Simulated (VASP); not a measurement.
VASP runs on Ni (fcc) share one base input (PBE GGA, plane waves, VASP's PBE PAW potentials (set 64)) and change the settings named in each case.

**INCAR**
```
ALGO=Normal
EDIFF=1E-6
ENCUT=400
GGA=PE
ISIF=2
ISMEAR=1
ISPIN=2
LASPH=.TRUE.
LCHARG=.FALSE.
LMAXMIX=4
LORBIT=10
LREAL=.FALSE.
LWAVE=.FALSE.
MAGMOM=0.8
NELM=100
PREC=Accurate
SIGMA=0.1
SYSTEM=Ni
```

**POSCAR**
```
Ni
3.5959980
  0.0000000000   0.4881540535   0.5000000000
  0.4992041152   0.0000000000   0.5000000000
  0.4992041152   0.4881540535   0.0000000000
Ni
1
direct
  0.0000000000   0.0000000000   0.0000000000
```

### KPOINTS
```
K-points
0
G
16 16 16
```

POTCAR, in this order: Ni (PBE.64 set). Program: vasp_std.

| change | E(σ→0) (eV/atom) | pressure (GPa) | moment (μB) | −TS (eV) | irreducible k-points |
|---|---|---|---|---|---|
| base run | -5.4594 | -8.02 | 0.60 | 0.0005 | 621 |
| KGAMMA = .FALSE., KSPACING = 0.5, KPOINTS file removed | -5.4499 | -7.17 | 0.72 | -0.0018 | 64 |
| KGAMMA = .TRUE., KSPACING = 0.2, KPOINTS file removed | -5.4594 | -8.02 | 0.60 | 0.0005 | 621 |
| KGAMMA = .TRUE., KSPACING = 0.25, KPOINTS file removed | -5.4624 | -7.88 | 0.63 | 0.0002 | 343 |
| KGAMMA = .FALSE., KSPACING = 0.6, KPOINTS file removed | -5.4586 | -7.17 | 0.68 | -0.0003 | 108 |
| KGAMMA = .FALSE., KSPACING = 0.16, KPOINTS file removed | -5.4595 | -7.75 | 0.64 | 0.0001 | 4000 |

Left out are runs that ran out of time, are held back, or changed the cell or the kind of run, fixed moments of cells without a moment, rows past the twelfth, gaps on odd meshes, pressures of charged cells and columns that move by less than the noise.

The compound is Ni in the fcc structure. The cell was not relaxed at this level, it is distorted from the ideal structure. The spin order is the one that the start imposed; others were not tried in this run.
